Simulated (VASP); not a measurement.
A convergence study with VASP on BAs (zinc blende): one setting is varied, all else stays as given below, so the limit is that of these other settings.

```xyz
2
Lattice="0.0000 2.3900 2.3900 2.3900 0.0000 2.3900 2.3900 2.3900 0.0000" Properties=species:S:1:pos:R:3 pbc="T T T"
B      0.0000     0.0000     0.0000
As     1.1950     1.1950     1.1950
```

Computed with LDA (Ceperley-Alder, Perdew-Zunger), VASP's LDA PAW potentials (set 64) (plane waves; VASP). The tightest run used: 700 eV cut-off, 19×19×19 Γ-centred mesh, Gaussian smearing of 0.050 eV, potentials B As.

**Question.** The settings run are 1×1×1 mesh; 2×2×2 mesh; 3×3×3 mesh; 4×4×4 mesh; 5×5×5 mesh; 6×6×6 mesh; 7×7×7 mesh; 9×9×9 mesh; 10×10×10 mesh; 11×11×11 mesh; 12×12×12 mesh; 13×13×13 mesh; 14×14×14 mesh; 15×15×15 mesh; 16×16×16 mesh; 17×17×17 mesh; 18×18×18 mesh; 19×19×19 mesh. From which on does the stress (every component) stay within 0.5 GPa of the tightest run?

**Answer.** From 5×5×5 mesh on: it is off by 0.14 there and by no more than 0.5 in any finer run, while 4×4×4 mesh is off by 0.55.
| setting | E (eV/atom) | pressure (GPa) | irreducible k-points | difference judged (GPa) |
|---|---|---|---|---|
| 1×1×1 mesh | 4.8714 | 101.30 | 1 | 104.63 |
| 2×2×2 mesh | -5.0078 | 8.17 | 3 | 11.50 |
| 3×3×3 mesh | -6.1401 | -1.11 | 4 | 2.22 |
| 4×4×4 mesh | -6.3710 | -2.78 | 8 | 0.55 |
| 5×5×5 mesh | -6.4326 | -3.19 | 10 | 0.14 |
| 6×6×6 mesh | -6.4512 | -3.30 | 16 | 0.03 |
| 7×7×7 mesh | -6.4574 | -3.33 | 20 | 0.00 |
| 9×9×9 mesh | -6.4604 | -3.34 | 35 | 0.00 |
| 10×10×10 mesh | -6.4607 | -3.33 | 47 | 0.00 |
| 11×11×11 mesh | -6.4608 | -3.33 | 56 | 0.00 |
| 12×12×12 mesh | -6.4608 | -3.33 | 72 | 0.00 |
| 13×13×13 mesh | -6.4608 | -3.33 | 84 | 0.00 |
| 14×14×14 mesh | -6.4609 | -3.33 | 104 | 0.00 |
| 15×15×15 mesh | -6.4609 | -3.33 | 120 | 0.00 |
| 16×16×16 mesh | -6.4609 | -3.33 | 145 | 0.00 |
| 17×17×17 mesh | -6.4609 | -3.33 | 165 | 0.00 |
| 18×18×18 mesh | -6.4609 | -3.33 | 195 | 0.00 |
| 19×19×19 mesh | -6.4609 | -3.33 | 220 | 0.00 |

The compound is BAs in the zinc blende structure. The cell was not relaxed at this level.
